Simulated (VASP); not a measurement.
# AlInSb2 (P-4m2) in VASP: a series of runs

Runs on AlInSb2. Level: r2SCAN. Tasks: single point, relaxation of cell and atoms.

Everything below comes from runs of VASP 6.6.1. Logs are shortened: lines on timing, memory, paths and dates and some standing lists are left out, and cuts for length are marked.

## 1. The crystal as given

The structure is tetragonal, space group P-4m2 (No. 115). Conventional cell: a = 4.498 Å, b = 4.498 Å, c = 6.359 Å, α = 90.00°, β = 90.00°, γ = 90.00°. Around Al (site symmetry -4m2) lie 4 Sb at 2.69 Å. Around Sb (site symmetry 2mm) lie 2 Al at 2.69 Å and 2 In at 2.82 Å. In (site symmetry -4m2) has 4 Sb at 2.82 Å as nearest neighbours.

The cell was built by a generator and needn't be a form met in nature.

## 2. Single point, r2SCAN

Input file POSCAR:

```
AlInSb2
1.0
    4.4978913011      0.0000000000      0.0000000000
    0.0000000000      4.4978913011      0.0000000000
    0.0000000000      0.0000000000      6.3585211245
Al Sb In
1 2 1
Direct
    0.0000000000      0.0000000000      0.0000000000
    0.0000000000      0.5000000000      0.2330292228
    0.5000000000      0.0000000000      0.7669707772
    0.5000000000      0.5000000000      0.5000000000
```

Input file INCAR.step1:

```
SYSTEM = AlInSb2
PREC = Accurate ; ENCUT = 520
ISMEAR = -1 ; SIGMA = 0.02
LREAL = .FALSE. ; LASPH = .TRUE.
NELM = 100 ; NBANDS = 21
GGA = PE ; ALGO = Normal
EDIFF = 1E-4 ; LWAVE = .TRUE.
LCHARG = .FALSE.
```

Input file INCAR.step2:

```
SYSTEM = AlInSb2
PREC = Accurate ; ENCUT = 520
EDIFF = 1E-6 ; ISMEAR = -1
SIGMA = 0.02 ; LREAL = .FALSE.
LASPH = .TRUE. ; NELM = 100
ALGO = Normal ; ISIF = 2
LWAVE = .FALSE. ; LCHARG = .FALSE.
METAGGA = R2SCAN ; LMIXTAU = .TRUE.
NBANDS = 21 ; ISTART = 1
```

Input file KPOINTS:

```
Automatic mesh
0
G
  6 6 4
  0 0 0
```

Potentials or basis: VASP PAW PBE potentials, release 64 (Al, Sb, In_d).

Run with:

```
$ cat potpaw_PBE.64/Al/POTCAR potpaw_PBE.64/Sb/POTCAR potpaw_PBE.64/In_d/POTCAR > POTCAR
$ cp INCAR.step1 INCAR
$ mpirun -np 1 vasp_std > vasp.out
$ cp INCAR.step2 INCAR
$ mpirun -np 1 vasp_std > vasp.out
```

OUTCAR:

```text
SYSTEM = AlInSb2
   PREC = Accurate
   ENCUT = 520
   EDIFF = 1E-6
   ISMEAR = -1
   LREAL = .FALSE.
   LASPH = .TRUE.
   NELM = 100
   ISIF = 2
   METAGGA = R2SCAN
   ISTART = 1

 ion  position               nearest neighbor table
   1  0.000  0.000  0.000-   2 2.69   3 2.69   2 2.69   3 2.69
   2  0.000  0.500  0.233-   1 2.69   1 2.69   4 2.82   4 2.82
   3  0.500  0.000  0.767-   1 2.69   1 2.69   4 2.82   4 2.82
   4  0.500  0.500  0.500-   2 2.82   3 2.82   3 2.82   2 2.82

  LATTYP: Found a simple tetragonal cell.
 ALAT       =     4.4978913011
 C/A-ratio  =     1.4136671384

  Lattice vectors:

 A1 = (   4.4978913011,   0.0000000000,   0.0000000000)
 A2 = (   0.0000000000,   4.4978913011,   0.0000000000)
 A3 = (   0.0000000000,   0.0000000000,   6.3585211245)

Analysis of symmetry for initial positions (statically):
=====================================================================
 Subroutine PRICEL returns:
 Original cell was already a primitive cell.

 Routine SETGRP: Setting up the symmetry group for a
 simple tetragonal supercell.

 Subroutine GETGRP returns: Found  8 space group operations
 (whereof  8 operations were pure point group operations)
 out of a pool of 16 trial point group operations.

The static configuration has the point symmetry D_2d.

Analysis of symmetry for dynamics (positions and initial velocities):
=====================================================================
 Subroutine PRICEL returns:
 Original cell was already a primitive cell.

 Routine SETGRP: Setting up the symmetry group for a
 simple tetragonal supercell.

 Subroutine GETGRP returns: Found  8 space group operations
 (whereof  8 operations were pure point group operations)
 out of a pool of 16 trial point group operations.

The dynamic configuration has the point symmetry D_2d.

 Subroutine INISYM returns: Found  8 space group operations
 (whereof  8 operations are pure point group operations),
 and found     1 'primitive' translations

----------------------------------------------------------------------------------------

                                     Primitive cell

  volume of cell :     128.6394

  direct lattice vectors                    reciprocal lattice vectors
     4.497891301  0.000000000  0.000000000     0.222326404  0.000000000  0.000000000
     0.000000000  4.497891301  0.000000000     0.000000000  0.222326404  0.000000000
     0.000000000  0.000000000  6.358521125     0.000000000  0.000000000  0.157269274

  length of vectors
     4.497891301  4.497891301  6.358521125     0.222326404  0.222326404  0.157269274

  position of ions in fractional coordinates (direct lattice)
     0.000000000  0.000000000  0.000000000
     0.000000000  0.500000000  0.233029223
     0.500000000  0.000000000  0.766970777
     0.500000000  0.500000000  0.500000000

  ion indices of the primitive-cell ions
   primitive index   ion index
                 1           1
                 2           2
                 3           3
                 4           4

----------------------------------------------------------------------------------------

 KPOINTS: Automatic mesh

Automatic generation of k-mesh.
 Grid dimensions read from file:
 generate k-points for:    6    6    4

 Generating k-lattice:

  Cartesian coordinates                     Fractional coordinates (reciprocal lattice)
     0.037054401  0.000000000  0.000000000     0.166666667  0.000000000  0.000000000
     0.000000000  0.037054401  0.000000000     0.000000000  0.166666667  0.000000000
     0.000000000  0.000000000  0.039317318     0.000000000  0.000000000  0.250000000

  Length of vectors
     0.037054401  0.037054401  0.039317318

  Shift w.r.t. Gamma in fractional coordinates (k-lattice)
     0.000000000  0.000000000  0.000000000

 Subroutine IBZKPT returns following result:
 ===========================================

 Found     30 irreducible k-points:

 Following reciprocal coordinates:
            Coordinates               Weight
  0.000000  0.000000  0.000000      1.000000
  0.166667  0.000000  0.000000      4.000000
  0.333333  0.000000  0.000000      4.000000
  0.500000  0.000000  0.000000      2.000000
  0.166667  0.166667  0.000000      4.000000
  0.333333  0.166667  0.000000      8.000000
[... 16 lines left out ...]
  0.333333  0.000000  0.500000      4.000000
  0.500000  0.000000  0.500000      2.000000
 [... further k-points ...]
   k-points           NKPTS =     30   k-points in BZ     NKDIM =     30   number of bands    NBANDS=     21
   number of dos      NEDOS =    301   number of ions     NIONS =      4
   total plane-waves  NPLWV =  62208
   dimension x,y,z NGX =    36 NGY =   36 NGZ =   48
   dimension x,y,z NGXF=    72 NGYF=   72 NGZF=   96
   ions per type =               1   2   1
   NGX,Y,Z   is equivalent  to a cutoff of  13.31, 13.31, 12.55 a.u.
   NGXF,Y,Z  is equivalent  to a cutoff of  26.61, 26.61, 25.10 a.u.
 SYSTEM =  AlInSb2
   PREC   = accura    normal or accurate (medium, high low for compatibility)
   ISTART =      1    job   : 0-new  1-cont  2-samecut
   ICHARG =      0    charge: 1-file 2-atom 10-const
   ISPIN  =      1    spin polarized calculation?
   LNONCOLLINEAR =      F non collinear calculations
   LSORBIT =      F    spin-orbit coupling
   LASPH  =      T    aspherical Exc in radial PAW
   ENCUT  =  520.0 eV  38.22 Ry    6.18 a.u.   8.36  8.36 11.82*2*pi/ulx,y,z
   NELM   =    100;   NELMIN=  2; NELMDL=  0     # of ELM steps
   EDIFF  = 0.1E-05   stopping-criterion for ELM
   LREAL  =      F    real-space projection
   EDIFFG = 0.1E-04   stopping-criterion for IOM
   NSW    =      0    number of steps for IOM
   IBRION =     -1    ionic relax: 0-MD 1-quasi-New 2-CG
   NFREE  =      0    steps in history (QN), initial steepest desc. (CG)
   ISIF   =      2    stress and relaxation
   ISYM   =      2    0-nonsym 1-usesym 2-fastsym
   POTIM  = 0.5000    time-step for ionic-motion
   TEBEG  =    0.0;   TEEND  =   0.0 temperature during run
   PSTRESS=    0.0 pullay stress
   NELECT =      26.0000    total number of electrons
   NUPDOWN=      -1.0000    fix difference up-down
   EMIN   =  10.00;   EMAX   =-10.00  energy-range for DOS
   EFERMI =   0.00;   METHOD = LEGACY
   ISMEAR =    -1;   SIGMA  =   0.02  broadening in eV -4-tet -1-fermi 0-gaus
   EFERMI_NEDOS =   21; number of points for ismear=-14 and -15
   IALGO  =     38    algorithm
   IMIX   =      4    mixing-type and parameters
     AMIX     =   0.40;   BMIX     =  1.00
     AMIX_MAG =   1.60;   BMIX_MAG =  1.00
  volume/ion in A,a.u.               =      32.16       217.03
  Fermi-wavevector in a.u.,A,eV,Ry     =   0.960745  1.815544 12.558587  0.923030
  Thomas-Fermi vector in A             =   2.090056
   LORBIT       =      0    0 simple, 1 ext, 2 COOP (PROOUT), +10 PAW based schemes
   METAGGA = R2SCAN    functional components
   LHFCALC =     F    Hartree Fock is set to
   AEXX    =    0.0000 exact exchange contribution
   IVDW    =     0    specifies the selected vdW correction
   LEPSILON=     F    determine dielectric tensor
   LRPA    =     F    only Hartree local field effects (RPA)
 non-spin polarized calculation
  energy-cutoff  :      520.00
  volume of cell :      128.64
 maximum number of plane-waves:      3488
 NGX is ok and might be reduce to    36
   NGX = 17   NGY = 17   NGZ = 23

 number of electron      26.0000011 magnetization

 Free energy of the ion-electron system (eV)
  ---------------------------------------------------
  ext. energy  EPLUGINS =         0.00000000
  ---------------------------------------------------
  free energy    TOTEN  =       -81.67003575 eV

  energy without entropy =      -81.67003575  energy(sigma->0) =      -81.67003575

 E-fermi :   5.0604     XC(G=0):  -9.0790

 val. band max:        4.6018286339   @ k =   0.0000   0.0000   0.0000
 cond. band min:       5.5454185988   @ k =   0.0000   0.0000   0.0000
 fundamental gap:      0.9435899649
 Fermi energy:         5.0604433678

 k-point     1 :       0.0000    0.0000    0.0000
  band No.  band energies     occupation
      1     -10.3800      2.00000
      2     -10.3129      2.00000
      3     -10.3129      2.00000
      4     -10.2461      2.00000
      5     -10.2388      2.00000
      6      -6.4243      2.00000
[... 13 lines left out ...]
     20      11.1707      0.00000
     21      12.6217      0.00000

 k-point     2 :       0.1667    0.0000    0.0000
  band No.  band energies     occupation
      1     -10.3744      2.00000
      2     -10.3210      2.00000
      3     -10.3124      2.00000
      4     -10.2441      2.00000
      5     -10.2411      2.00000
      6      -6.2509      2.00000
[... 13 lines left out ...]
     20      11.5937      0.00000
     21      11.9969      0.00000

 k-point     3 :       0.3333    0.0000    0.0000
  band No.  band energies     occupation
      1     -10.3660      2.00000
      2     -10.3343      2.00000
      3     -10.3114      2.00000
      4     -10.2456      2.00000
      5     -10.2396      2.00000
      6      -5.7655      2.00000
[... 13 lines left out ...]
     20      10.5974      0.00000
     21      11.0516      0.00000

 k-point     4 :       0.5000    0.0000    0.0000
  band No.  band energies     occupation
      1     -10.3652      2.00000
      2     -10.3377      2.00000
      3     -10.3109      2.00000
      4     -10.2479      2.00000
      5     -10.2371      2.00000
      6      -5.1392      2.00000
[... 13 lines left out ...]
     20      10.0021      0.00000
     21      10.1124      0.00000

 k-point     5 :       0.1667    0.1667    0.0000
  band No.  band energies     occupation
      1     -10.3695      2.00000
      2     -10.3260      2.00000
      3     -10.3132      2.00000
      4     -10.2435      2.00000
      5     -10.2424      2.00000
      6      -6.0793      2.00000
[... 13 lines left out ...]
     20      10.8148      0.00000
     21      10.8409      0.00000

 k-point     6 :       0.3333    0.1667    0.0000
  band No.  band energies     occupation
      1     -10.3635      2.00000
      2     -10.3379      2.00000
      3     -10.3096      2.00000
      4     -10.2483      2.00000
      5     -10.2385      2.00000
      6      -5.6012      2.00000
[... 13 lines left out ...]
     20      10.1793      0.00000
     21      10.5888      0.00000

 k-point     7 :       0.5000    0.1667    0.0000
  band No.  band energies     occupation
      1     -10.3641      2.00000
      2     -10.3411      2.00000
      3     -10.3071      2.00000
      4     -10.2507      2.00000
      5     -10.2362      2.00000
      6      -4.9906      2.00000
[... 13 lines left out ...]
     20      11.2296      0.00000
     21      11.4446      0.00000
[... 291 lines left out ...]
      1     -10.3616      2.00000
      2     -10.3616      2.00000
      3     -10.2865      2.00000
      4     -10.2589      2.00000
      5     -10.2326      2.00000
      6      -4.3793      2.00000
[... 13 lines left out ...]
     20      11.8937      0.00000
     21      11.9928      0.00000

 k-point    21 :       0.0000    0.0000    0.5000
  band No.  band energies     occupation
      1     -10.3817      2.00000
      2     -10.3133      2.00000
      3     -10.3133      2.00000
      4     -10.2449      2.00000
      5     -10.2388      2.00000
      6      -5.7198      2.00000
[... 13 lines left out ...]
     20      10.4732      0.00000
     21      10.4732      0.00000

 k-point    22 :       0.1667    0.0000    0.5000
  band No.  band energies     occupation
      1     -10.3761      2.00000
      2     -10.3214      2.00000
      3     -10.3128      2.00000
      4     -10.2429      2.00000
      5     -10.2411      2.00000
      6      -5.5823      2.00000
[... 13 lines left out ...]
     20       9.8541      0.00000
     21       9.9855      0.00000

 k-point    23 :       0.3333    0.0000    0.5000
  band No.  band energies     occupation
      1     -10.3680      2.00000
      2     -10.3346      2.00000
      3     -10.3117      2.00000
      4     -10.2456      2.00000
      5     -10.2385      2.00000
      6      -5.2571      2.00000
[... 13 lines left out ...]
     20      10.7182      0.00000
     21      11.3376      0.00000

 k-point    24 :       0.5000    0.0000    0.5000
  band No.  band energies     occupation
      1     -10.3674      2.00000
      2     -10.3379      2.00000
      3     -10.3112      2.00000
      4     -10.2478      2.00000
      5     -10.2361      2.00000
      6      -5.0543      2.00000
[... 13 lines left out ...]
     20      11.1395      0.00000
     21      11.4910      0.00000

 [... further k-points ...]
[... 5 lines left out ...]
  --------------------------------------------------------------------------------------
  -------------------------------------------------------------------------------------
  Total        0.0632030      0.0632030      0.0567310      0.0000000      0.0000000      0.0000000
  in kB        0.7871802      0.7871802      0.7065735      0.0000000      0.0000000      0.0000000
  external PRESSURE =       0.7603113 kB  Pullay stress =       0.0000000 kB

 VOLUME and BASIS-vectors are now :
 -----------------------------------------------------------------------------
  energy-cutoff  :      520.00
  volume of cell :      128.64
      direct lattice vectors                 reciprocal lattice vectors
     4.497891301  0.000000000  0.000000000     0.222326404  0.000000000  0.000000000
     0.000000000  4.497891301  0.000000000     0.000000000  0.222326404  0.000000000
     0.000000000  0.000000000  6.358521125     0.000000000  0.000000000  0.157269274

 POSITION                                       TOTAL-FORCE (eV/Angst)
 -----------------------------------------------------------------------------------
      0.00000      0.00000      0.00000         0.000000     -0.000000      0.000000
      0.00000      2.24895      1.48172         0.000000     -0.000000      0.011625
      2.24895      0.00000      4.87680         0.000000     -0.000000     -0.011625
      2.24895      2.24895      3.17926        -0.000000      0.000000      0.000000
 -----------------------------------------------------------------------------------
    total drift:                                0.000000      0.000000      0.000000

  FREE ENERGIE OF THE ION-ELECTRON SYSTEM (eV)
  ---------------------------------------------------
  free  energy   TOTEN  =       -81.6700357475 eV

  energy  without entropy=      -81.6700357475  energy(sigma->0) =      -81.67003575
```

Wall time 4.9 min (1 thread of AMD EPYC 7R43 (Zen 3), shared host); peak memory 0.26 GiB.

Results:

| Quantity | Value |
| --- | --- |
| Free energy | -81.6700 eV |
| Pressure | 0.1 GPa |
| Largest force | 0.012 eV/Å |
| Band gap on the k mesh | 0.94 eV, direct |

Forces in eV/Å, atoms in the order of the input:
```
Al   0.000  0.000  0.000
Sb   0.000  0.000  0.012
Sb   0.000  0.000 -0.012
In   0.000  0.000  0.000
```

Caveat: the PAW data sets were made with another functional, which shifts forces and pressure a little; spin-orbit coupling is left out, which moves the levels of the heavy elements. r2SCAN opens gaps a little over a GGA but as a rule still falls short of measured ones.

(Continued in part 2 of 2.)
